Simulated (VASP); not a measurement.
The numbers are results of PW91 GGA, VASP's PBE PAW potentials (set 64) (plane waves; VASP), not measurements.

Input for VASP

INCAR:
```
GGA = 91   # PW91
EDIFF = 1E-6   # SCF stop (eV)
ISMEAR = 0   # Gaussian
NELM = 100   # most electronic steps
PREC = Accurate
EDIFFG = -0.02   # ionic stop
LASPH = .TRUE.   # aspherical one-centre terms
LMAXMIX = 4   # l cut-off of mixed one-centre charges
LREAL = .FALSE.   # projection in real space or not
ALGO = Normal   # blocked Davidson
LCHARG = .FALSE.
LWAVE = .FALSE.
SYSTEM = BaTiO3
ISIF = 3   # ions, shape and volume
NSW = 60   # most ionic steps
IBRION = 2   # conjugate gradients
SIGMA = 0.05
ENCUT = 520   # plane-wave cut-off (eV)
```

File KPOINTS:
```
Automatic mesh
0
Gamma
5 5 5
0 0 0
```

File POSCAR:
```
BaTiO3
1
    3.9933972976     0.0000000000     0.0000000000
    0.0000000000     3.9933972976    -0.0000000000
    0.0000000000    -0.0000000000     4.2126362638
Ba Ti O
1 1 3
Direct
  1.0000000000   0.0000000000   0.0095048512
  0.5000000000   0.5000000000   0.5288016775
  0.5000000000   0.5000000000   0.9607151096
  1.0000000000   0.5000000000   0.4824891809
  0.5000000000   0.0000000000   0.4824891809
```

POTCAR, in this order: Ba_sv Ti_sv O (PBE.64 set). Program: vasp_std.

Output

File OSZICAR:
```
       N       E                     dE             d eps       ncg     rms          rms(c)
DAV:   1     0.452699042920E+03    0.45270E+03   -0.21394E+04   864   0.179E+03
DAV:   2    -0.626658861582E+01   -0.45897E+03   -0.45010E+03  1096   0.485E+02
DAV:   3    -0.491332586030E+02   -0.42867E+02   -0.42821E+02  1240   0.145E+02
DAV:   4    -0.512111987482E+02   -0.20779E+01   -0.20768E+01  1256   0.284E+01
DAV:   5    -0.512873029649E+02   -0.76104E-01   -0.76102E-01  1192   0.394E+00    0.238E+01
DAV:   6    -0.406476965897E+02    0.10640E+02   -0.79437E+01  1376   0.790E+01    0.106E+01
DAV:   7    -0.405638232967E+02    0.83873E-01   -0.14580E+01  1168   0.290E+01    0.692E+00
DAV:   8    -0.403412325065E+02    0.22259E+00   -0.96219E-01  1176   0.961E+00    0.319E+00
DAV:   9    -0.403668540618E+02   -0.25622E-01   -0.34629E-01  1224   0.502E+00    0.136E+00
DAV:  10    -0.403510037149E+02    0.15850E-01   -0.13445E-01  1144   0.375E+00    0.439E-01
DAV:  11    -0.403493822583E+02    0.16215E-02   -0.10263E-02  1224   0.815E-01    0.189E-01
DAV:  12    -0.403490394361E+02    0.34282E-03   -0.26512E-03  1048   0.359E-01    0.465E-02
DAV:  13    -0.403490330542E+02    0.63819E-05   -0.26103E-04  1032   0.128E-01    0.254E-02
DAV:  14    -0.403490212425E+02    0.11812E-04   -0.74056E-05  1136   0.855E-02    0.963E-03
DAV:  15    -0.403490215124E+02   -0.26995E-06   -0.13267E-05  1248   0.293E-02    0.407E-03
DAV:  16    -0.403490213218E+02    0.19060E-06   -0.10457E-06   488   0.930E-03
   1 F= -.40349021E+02 E0= -.40349021E+02  d E =-.403490E+02
```

File OUTCAR:
```
------------------------ aborting loop because EDIFF is reached ----------------------------------------
  FORCE on cell =-STRESS in cart. coord.  units (eV):
  Direction    XX          YY          ZZ          XY          YZ          ZX
  --------------------------------------------------------------------------------------
  Total        0.0674317      0.0674317     -0.0051687      0.0000000      0.0000000      0.0000000
  in kB        1.6081829      1.6081829     -0.1232676      0.0000000      0.0000000      0.0000000
  external PRESSURE =       1.0310327 kB  Pullay stress =       0.0000000 kB
  volume of cell :       67.18
      direct lattice vectors                 reciprocal lattice vectors
     3.993397298  0.000000000  0.000000000     0.250413351  0.000000000  0.000000000
     0.000000000  3.993397298  0.000000000     0.000000000  0.250413351  0.000000000
     0.000000000  0.000000000  4.212636264     0.000000000  0.000000000  0.237381045
 POSITION                                       TOTAL-FORCE (eV/Angst)
 -----------------------------------------------------------------------------------
      0.00000      0.00000      0.04004         0.000000     -0.000000      0.017296
      1.99670      1.99670      2.22765         0.000000      0.000000      0.004391
      1.99670      1.99670      4.04714         0.000000      0.000000      0.006943
      0.00000      1.99670      2.03255        -0.000000     -0.000000     -0.014315
      1.99670      0.00000      2.03255         0.000000     -0.000000     -0.014315
 -----------------------------------------------------------------------------------
    total drift:                                0.000000      0.000000     -0.000730
  FREE ENERGIE OF THE ION-ELECTRON SYSTEM (eV)
  ---------------------------------------------------
  free  energy   TOTEN  =       -40.3490213218 eV

  energy  without entropy=      -40.3490213218  energy(sigma->0) =      -40.34902132

 reached required accuracy - stopping structural energy minimisation
```
(Selected blocks of OUTCAR.)

### OUTCAR
```
 val. band max:        3.4408885435   @ k =   0.4000   0.4000   0.2000

 cond. band min:       5.3834583522   @ k =   0.0000   0.0000   0.0000


 Fermi energy:         3.8434327627

 k-point     1 :       0.0000    0.0000    0.0000
  band No.  band energies     occupation
      1     -52.8982      2.00000
      2     -29.3393      2.00000
      3     -29.2071      2.00000
      4     -29.2071      2.00000
      5     -21.4957      2.00000
      6     -13.3203      2.00000
      7     -12.7397      2.00000
      8     -12.5759      2.00000
      9      -6.7566      2.00000
     10      -6.6786      2.00000
     11      -6.6786      2.00000
     12       1.0485      2.00000
     13       1.1759      2.00000
     14       1.1759      2.00000
     15       1.9166      2.00000
     16       1.9166      2.00000
     17       2.3129      2.00000
     18       2.7027      2.00000
     19       3.0618      2.00000
     20       3.0618      2.00000
     21       5.3835      0.00000
     22       5.9951      0.00000
     23       5.9951      0.00000
     24       7.5620      0.00000

 k-point     2 :       0.2000    0.0000    0.0000
  band No.  band energies     occupation
      1     -52.8979      2.00000
      2     -29.3385      2.00000
      3     -29.2251      2.00000
      4     -29.2064      2.00000
      5     -21.4593      2.00000
      6     -13.3453      2.00000
      7     -12.7108      2.00000
      8     -12.5430      2.00000
      9      -6.7097      2.00000
     10      -6.6218      2.00000
     11      -6.5868      2.00000
     12       0.5804      2.00000
     13       0.9850      2.00000
     14       1.1036      2.00000
     15       1.4730      2.00000
     16       1.7084      2.00000
     17       2.1473      2.00000
     18       2.3809      2.00000
     19       2.6548      2.00000
     20       2.7712      2.00000
     21       5.9479      0.00000
     22       6.1015      0.00000
     23       6.1499      0.00000
     24       7.6993      0.00000
...
```

Unless said otherwise, spin-orbit coupling is left out, though it shifts the bands of the heavy elements here.

The compound is BaTiO3 in the tetragonal perovskite structure. It was relaxed first. The start is the result of an earlier pass. The band edges are the extremes on the 5×5×5 mesh only. This mesh has no points on the zone boundary, where the valence band can rise higher, so the gap between the printed edges is an upper bound and too wide.
